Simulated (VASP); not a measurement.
# SiTe2 (Fm-3m) in VASP: single point with PBE-based screened hybrid with 40 % exact exchange

Aim: the single point of SiTe2 with PBE-based screened hybrid with 40 % exact exchange.

Program: VASP 6.6.1. These are calculated values, not measurements. Logs are shortened: lines on timing, memory, paths and dates and some standing lists are left out, and cuts for length are marked.

## Step 1: The cell of the first run

The structure is cubic, space group Fm-3m (No. 225). Conventional cell: a = 6.934 Å, b = 6.934 Å, c = 6.934 Å, α = 90.00°, β = 90.00°, γ = 90.00°. Within 4.0 Å of Si (site symmetry m-3m) lie 8 Te at 3.00 Å. Within 4.0 Å of Te (site symmetry -43m) lie 4 Si at 3.00 Å and 6 Te at 3.47 Å.

## Step 2: Single point, PBE-based screened hybrid with 40 % exact exchange

The input, POSCAR:

```
SiTe2
1.0
    0.0000000000      3.4670962160      3.4670962160
    3.4670962160      0.0000000000      3.4670962160
    3.4670962160      3.4670962160      0.0000000000
Si Te
1 2
Direct
    0.0000000000      0.0000000000      0.0000000000
    0.2500000000      0.2500000000      0.2500000000
    0.7500000000      0.7500000000      0.7500000000
```

The input, INCAR.step1:

```
  PREC = Accurate
  ENCUT = 400
  EDIFF = 1E-5
  ISMEAR = -1
  SIGMA = 0.02
  LREAL = F
  LASPH = T
  NELM = 120
  ALGO = Normal
  ISIF = 2
  LWAVE = T
  GGA = PE
  NBANDS = 15
  GGA_COMPAT = F
```

The input, INCAR.step2:

```
  PREC = Accurate
  ENCUT = 400
  EDIFF = 1E-6
  ISMEAR = -1
  SIGMA = 0.02
  LREAL = F
  LASPH = T
  NELM = 120
  ALGO = Normal
  ISIF = 2
  LWAVE = F
  LCHARG = T
  GGA = PE
  LHFCALC = T
  AEXX = 0.4
  HFSCREEN = 0.1
  PRECFOCK = Normal
  LELF = T
  LVHAR = T
  ISTART = 1
  NBANDS = 15
  GGA_COMPAT = F
```

The input, KPOINTS:

```
Automatic mesh
0
Gamma
  4 4 4
```

Potentials or basis: VASP PAW PBE potentials, release 64 (Si, Te).

Command:

```sh
$ cat potpaw_PBE.64/Si/POTCAR potpaw_PBE.64/Te/POTCAR > POTCAR
$ cp INCAR.step1 INCAR
$ mpirun -np 1 vasp_std > vasp.out
$ cp INCAR.step2 INCAR
$ mpirun -np 1 vasp_std > vasp.out
```

OUTCAR:

```text
PREC = Accurate
   ENCUT = 400
   EDIFF = 1E-6
   ISMEAR = -1
   LREAL = F
   LASPH = T
   NELM = 120
   ISIF = 2
   GGA = PE
   LHFCALC = T
   AEXX = 0.4
   HFSCREEN = 0.1
   PRECFOCK = Normal
   ISTART = 1

 ion  position               nearest neighbor table
   1  0.000  0.000  0.000-   3 3.00   3 3.00   3 3.00   2 3.00   3 3.00   2 3.00   2 3.00   2 3.00

   2  0.250  0.250  0.250-   1 3.00   1 3.00   1 3.00   1 3.00   3 3.47   3 3.47   3 3.47   3 3.47
                             3 3.47   3 3.47
   3  0.750  0.750  0.750-   1 3.00   1 3.00   1 3.00   1 3.00   2 3.47   2 3.47   2 3.47   2 3.47
                             2 3.47   2 3.47

  LATTYP: Found a face centered cubic cell.
 ALAT       =     6.9341924320

  Lattice vectors:

 A1 = (   0.0000000000,   3.4670962160,   3.4670962160)
 A2 = (   3.4670962160,   0.0000000000,   3.4670962160)
 A3 = (   3.4670962160,   3.4670962160,   0.0000000000)

Analysis of symmetry for initial positions (statically):
=====================================================================
 Subroutine PRICEL returns:
 Original cell was already a primitive cell.

 Routine SETGRP: Setting up the symmetry group for a
 face centered cubic supercell.

 Subroutine GETGRP returns: Found 48 space group operations
 (whereof 48 operations were pure point group operations)
 out of a pool of 48 trial point group operations.

The static configuration has the point symmetry O_h .

Analysis of symmetry for dynamics (positions and initial velocities):
=====================================================================
 Subroutine PRICEL returns:
 Original cell was already a primitive cell.

 Routine SETGRP: Setting up the symmetry group for a
 face centered cubic supercell.

 Subroutine GETGRP returns: Found 48 space group operations
 (whereof 48 operations were pure point group operations)
 out of a pool of 48 trial point group operations.

The dynamic configuration has the point symmetry O_h .

 Subroutine INISYM returns: Found 48 space group operations
 (whereof 48 operations are pure point group operations),
 and found     1 'primitive' translations

----------------------------------------------------------------------------------------

                                     Primitive cell

  volume of cell :      83.3542

  direct lattice vectors                    reciprocal lattice vectors
     0.000000000  3.467096216  3.467096216    -0.144212900  0.144212900  0.144212900
     3.467096216  0.000000000  3.467096216     0.144212900 -0.144212900  0.144212900
     3.467096216  3.467096216  0.000000000     0.144212900  0.144212900 -0.144212900

  length of vectors
     4.903214491  4.903214491  4.903214491     0.249784070  0.249784070  0.249784070

  position of ions in fractional coordinates (direct lattice)
     0.000000000  0.000000000  0.000000000
     0.250000000  0.250000000  0.250000000
     0.750000000  0.750000000  0.750000000

  ion indices of the primitive-cell ions
   primitive index   ion index
                 1           1
                 2           2
                 3           3

----------------------------------------------------------------------------------------

 KPOINTS: Automatic mesh

Automatic generation of k-mesh.
 Grid dimensions read from file:
 generate k-points for:    4    4    4

 Generating k-lattice:

  Cartesian coordinates                     Fractional coordinates (reciprocal lattice)
    -0.036053225  0.036053225  0.036053225     0.250000000  0.000000000  0.000000000
     0.036053225 -0.036053225  0.036053225     0.000000000  0.250000000  0.000000000
     0.036053225  0.036053225 -0.036053225     0.000000000  0.000000000  0.250000000

  Length of vectors
     0.062446017  0.062446017  0.062446017

  Shift w.r.t. Gamma in fractional coordinates (k-lattice)
     0.000000000  0.000000000  0.000000000

 Subroutine IBZKPT returns following result:
 ===========================================

 Found      8 irreducible k-points:

 Following reciprocal coordinates:
            Coordinates               Weight
  0.000000  0.000000  0.000000      1.000000
  0.250000  0.000000  0.000000      8.000000
  0.500000  0.000000  0.000000      4.000000
  0.250000  0.250000  0.000000      6.000000
  0.500000  0.250000  0.000000     24.000000
 -0.250000  0.250000  0.000000     12.000000
  0.500000  0.500000  0.000000      3.000000
 -0.250000  0.500000  0.250000      6.000000
   k-points           NKPTS =      8   k-points in BZ     NKDIM =     64   number of bands    NBANDS=     15
   number of dos      NEDOS =    301   number of ions     NIONS =      3
   total plane-waves  NPLWV =  32768
   dimension x,y,z NGX =    32 NGY =   32 NGZ =   32
   dimension x,y,z NGXF=    64 NGYF=   64 NGZF=   64
   ions per type =               1   2
   NGX,Y,Z   is equivalent  to a cutoff of  10.85, 10.85, 10.85 a.u.
   NGXF,Y,Z  is equivalent  to a cutoff of  21.70, 21.70, 21.70 a.u.
 SYSTEM =  unknown system
   PREC   = accura    normal or accurate (medium, high low for compatibility)
   ISTART =      1    job   : 0-new  1-cont  2-samecut
   ICHARG =      0    charge: 1-file 2-atom 10-const
   ISPIN  =      1    spin polarized calculation?
   LNONCOLLINEAR =      F non collinear calculations
   LSORBIT =      F    spin-orbit coupling
   LASPH  =      T    aspherical Exc in radial PAW
   ENCUT  =  400.0 eV  29.40 Ry    5.42 a.u.   8.00  8.00  8.00*2*pi/ulx,y,z
   NELM   =    120;   NELMIN=  2; NELMDL=  0     # of ELM steps
   EDIFF  = 0.1E-05   stopping-criterion for ELM
   LREAL  =      F    real-space projection
   EDIFFG = 0.1E-04   stopping-criterion for IOM
   NSW    =      0    number of steps for IOM
   IBRION =     -1    ionic relax: 0-MD 1-quasi-New 2-CG
   NFREE  =      0    steps in history (QN), initial steepest desc. (CG)
   ISIF   =      2    stress and relaxation
   ISYM   =      3    0-nonsym 1-usesym 2-fastsym
   POTIM  = 0.5000    time-step for ionic-motion
   TEBEG  =    0.0;   TEEND  =   0.0 temperature during run
   PSTRESS=    0.0 pullay stress
   NELECT =      16.0000    total number of electrons
   NUPDOWN=      -1.0000    fix difference up-down
   EMIN   =  10.00;   EMAX   =-10.00  energy-range for DOS
   EFERMI =   0.00;   METHOD = LEGACY
   ISMEAR =    -1;   SIGMA  =   0.02  broadening in eV -4-tet -1-fermi 0-gaus
   EFERMI_NEDOS =   21; number of points for ismear=-14 and -15
   IALGO  =     38    algorithm
   IMIX   =      1    mixing-type and parameters
     AMIX     =   0.40;   BMIX     =  1.00
     AMIX_MAG =   1.60;   BMIX_MAG =  1.00
  volume/ion in A,a.u.               =      27.78       187.50
  Fermi-wavevector in a.u.,A,eV,Ry     =   0.944363  1.784587 12.133966  0.891821
  Thomas-Fermi vector in A             =   2.072160
   LORBIT       =      0    0 simple, 1 ext, 2 COOP (PROOUT), +10 PAW based schemes
   GGA     = PE    functional components
   LHFCALC =     T    Hartree Fock is set to
   PRECFOCK=normal    Normal, Fast or Accurate (Low or Medium for compatibility)
   ENCUT4O =  -1.0   cutoff for four orbital integrals eV
   NKREDX  =     1    reduce k-point grid by
   NKREDY  =     1    reduce k-point grid by
   NKREDZ  =     1    reduce k-point grid by
   AEXX    =    0.4000 exact exchange contribution
   HFSCREEN=    0.1000 screening length (either q_TF or 0.3 A-1)
   HFSCREENC=   0.1000 screening length for correlation (either q_TF or 0.3 A-1)
   ENCUTFOCK=  -1.0 apply spherical cutoff to Coloumb kernel
   IVDW    =     0    specifies the selected vdW correction
   LEPSILON=     F    determine dielectric tensor
   LRPA    =     F    only Hartree local field effects (RPA)
 non-spin polarized calculation
  energy-cutoff  :      400.00
  volume of cell :       83.35
 maximum number of plane-waves:      1540
  NGX = 24; NGY = 24; NGZ = 24

 number of electron      16.0000000 magnetization

 Free energy of the ion-electron system (eV)
  ---------------------------------------------------
  ext. energy  EPLUGINS =         0.00000000
  ---------------------------------------------------
  free energy    TOTEN  =       -15.13759572 eV

  energy without entropy =      -15.13428790  energy(sigma->0) =      -15.13594181

 E-fermi :   6.3349     XC(G=0):  -6.6773

 val. band max:        6.3246968172   @ k =   0.2500   0.0000   0.0000
 cond. band min:       6.7202459181   @ k =   0.5000   0.2500   0.0000
 fundamental gap:      0.3955491009
 Fermi energy:         6.3349133286

 k-point     1 :       0.0000    0.0000    0.0000
  band No.  band energies     occupation
      1      -9.9300      2.00000
      2      -4.9017      2.00000
      3       0.6312      2.00000
      4       1.8503      2.00000
      5       1.8503      2.00000
      6       1.8503      2.00000
      7       3.7088      2.00000
      8       3.7088      2.00000
      9       3.7088      2.00000
     10       8.5160      0.00000
     11       8.5160      0.00000
     12       8.5160      0.00000
     13      11.4400      0.00000
     14      11.4400      0.00000
     15      12.9519      0.00000

 k-point     2 :       0.2500    0.0000    0.0000
  band No.  band energies     occupation
      1      -9.3739      2.00000
      2      -5.8341      2.00000
      3      -1.2177      2.00000
      4       1.6404      2.00000
      5       1.6404      2.00000
      6       2.3004      2.00000
      7       3.4788      2.00000
      8       3.4788      2.00000
      9       6.3247      1.25000
     10       8.8027      0.00000
     11       8.8027      0.00000
     12       9.2145      0.00000
     13      13.6372      0.00000
     14      13.6372      0.00000
     15      14.2957      0.00000
[... 77 lines left out ...]
      3      -4.4283      2.00000
      4      -0.4058      2.00000
      5      -0.4058      2.00000
      6       3.1155      2.00000
      7       7.1542      0.00000
      8       7.1542      0.00000
      9       8.8849      0.00000
     10       8.9962      0.00000
     11      11.1189      0.00000
     12      11.1189      0.00000
     13      12.7909      0.00000
     14      14.0256      0.00000
     15      15.2358      0.00000

 k-point     8 :      -0.2500    0.5000    0.2500
  band No.  band energies     occupation
      1      -7.3475      2.00000
      2      -7.3475      2.00000
      3      -4.3428      2.00000
      4      -0.9336      2.00000
      5       2.3739      2.00000
      6       2.3739      2.00000
      7       4.5621      2.00000
      8       7.5913      0.00000
      9       8.3205      0.00000
     10       8.5730      0.00000
     11      10.7969      0.00000
     12      10.7969      0.00000
     13      14.5173      0.00000
     14      14.6853      0.00000
     15      15.1929      0.00000

------------------------ aborting loop because EDIFF is reached ----------------------------------------

  FORCE on cell =-STRESS in cart. coord.  units (eV):
  Direction    XX          YY          ZZ          XY          YZ          ZX
  --------------------------------------------------------------------------------------
  -------------------------------------------------------------------------------------
  Total       -1.7357289     -1.7357289     -1.7357289      0.0000000      0.0000000     -0.0000000
  in kB      -33.3629781    -33.3629781    -33.3629781      0.0000000      0.0000000     -0.0000000
  external PRESSURE =     -33.3629781 kB  Pullay stress =       0.0000000 kB

 VOLUME and BASIS-vectors are now :
 -----------------------------------------------------------------------------
  energy-cutoff  :      400.00
  volume of cell :       83.35
      direct lattice vectors                 reciprocal lattice vectors
     0.000000000  3.467096216  3.467096216    -0.144212900  0.144212900  0.144212900
     3.467096216  0.000000000  3.467096216     0.144212900 -0.144212900  0.144212900
     3.467096216  3.467096216  0.000000000     0.144212900  0.144212900 -0.144212900

 POSITION                                       TOTAL-FORCE (eV/Angst)
 -----------------------------------------------------------------------------------
      0.00000      0.00000      0.00000        -0.000000     -0.000000      0.000000
      1.73355      1.73355      1.73355        -0.000000     -0.000000      0.000000
      5.20064      5.20064      5.20064         0.000000      0.000000     -0.000000
 -----------------------------------------------------------------------------------
    total drift:                                0.000000      0.000000      0.000000

  FREE ENERGIE OF THE ION-ELECTRON SYSTEM (eV)
  ---------------------------------------------------
  free  energy   TOTEN  =       -15.1375957203 eV

  energy  without entropy=      -15.1342879028  energy(sigma->0) =      -15.13594181
```

It took 6 min on 1 thread of Intel Xeon (Emerald Rapids), shared host; peak memory 0.28 GiB.

Results:

| Property | Result |
| --- | --- |
| Free energy | -15.1376 eV |
| Pressure | -3.3 GPa |
| Band gap on the k mesh | zero (bands 8 and 9 overlap by 3.88 eV) |

Levels at points of the mesh, in eV from the Fermi level:
| k point | band 4 | band 5 | band 6 | band 7 | band 8 | band 9 | band 10 | band 11 | band 12 | band 13 |
| --- | --- | --- | --- | --- | --- | --- | --- | --- | --- | --- |
| (0.00, 0.00, 0.00) | -4.48 | -4.48 | -4.48 | -2.63 | -2.63 | -2.63 | 2.18 | 2.18 | 2.18 | 5.11 |
| (0.50, 0.00, 0.00) | -4.79 | -4.79 | -3.45 | -3.29 | -3.29 | 1.05 | 3.96 | 3.96 | 4.94 | 6.99 |
| (0.50, 0.50, 0.00) | -6.74 | -6.74 | -3.22 | 0.82 | 0.82 | 2.55 | 2.66 | 4.78 | 4.78 | 6.46 |

Caveat: the k points lie up to 0.39 Å⁻¹ apart, too coarse for converged energies and pressures of a metal; the structure was generated, so it needn't be the stable form of SiTe2; the PAW data sets were made with another functional, which shifts forces and pressure a little; spin-orbit coupling is left out, which moves the levels of the heavy elements.

The gap in the log of VASP goes by the Fermi energy; the results here count the filled bands.